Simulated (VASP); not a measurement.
All values below come from LDA (Ceperley-Alder, Perdew-Zunger), VASP's LDA PAW potentials (set 64) (plane waves; VASP).

Input for VASP

**POSCAR**
```
WO3
1
    7.3703189539     0.0000000000     0.0000000000
   -3.6851594769     6.3828833467     0.0000000000
    0.0000000000    -0.0000000000     3.7902536152
W O
3 9
Direct
  0.5000000000   0.5000000000   0.0000000000
  0.0000000000   0.5000000000   0.0000000000
  0.5000000000   0.0000000000   0.0000000000
  0.2144601077   0.4289202153   0.0000000000
  0.7855398923   0.5710797847   0.0000000000
  0.7855398924   0.2144601077   0.0000000000
  0.2144601076   0.7855398923   0.0000000000
  0.5710797847   0.7855398923   0.0000000000
  0.4289202153   0.2144601077   0.0000000000
  0.0000000000   0.5000000000   0.5000000000
  0.5000000000   0.0000000000   0.5000000000
  0.5000000000   0.5000000000   0.5000000000
```

**KPOINTS**
```
Automatic mesh
0
Gamma
3 3 5
0 0 0
```

### INCAR
```
ALGO  =  Normal
LASPH  =  .TRUE.
EDIFF  =  1E-6   ! SCF stop (eV)
NELM  =  100   ! most electronic steps
SIGMA  =  0.05   ! width (eV)
ISMEAR  =  0   ! Gaussian
IBRION  =  2   ! conjugate gradients
LWAVE  =  .FALSE.
EDIFFG  =  -0.02   ! ionic stop
PREC  =  Accurate
SYSTEM  =  WO3
ENCUT  =  520
LMAXMIX  =  6
LREAL  =  .FALSE.
NSW  =  60   ! most ionic steps
LCHARG  =  .FALSE.
ISIF  =  3   ! ions, shape and volume
```

POTCAR, in this order: W_sv O (LDA.64 set). Program: vasp_std.

Q: What does the run give for the energy per atom (σ→0)?

A: 
| Item | Result |
|---|---|
| energy per atom (σ→0) | -9.924 eV/atom |

File OSZICAR:
```
...
   3 F= -.11908626E+03 E0= -.11908626E+03  d E =-.257157E-03
       N       E                     dE             d eps       ncg     rms          rms(c)
DAV:   1    -0.119086766131E+03   -0.50288E-03   -0.60330E-02  1026   0.129E+00    0.234E-01
DAV:   2    -0.119086550299E+03    0.21583E-03   -0.16582E-03  1084   0.225E-01    0.761E-02
DAV:   3    -0.119086468634E+03    0.81665E-04   -0.31696E-04  1083   0.820E-02    0.248E-02
DAV:   4    -0.119086463212E+03    0.54226E-05   -0.20470E-05  1090   0.284E-02    0.273E-02
DAV:   5    -0.119086462441E+03    0.77086E-06   -0.35245E-06   927   0.105E-02
   4 F= -.11908646E+03 E0= -.11908646E+03  d E =-.199268E-03
```

The structure comes from a computed database's WO3 entry (P6/mmm); how it stands against other phases isn't given here. This run relaxes it. Symmetry was kept, so distortions that lower it aren't found. The start is the result of an earlier pass.
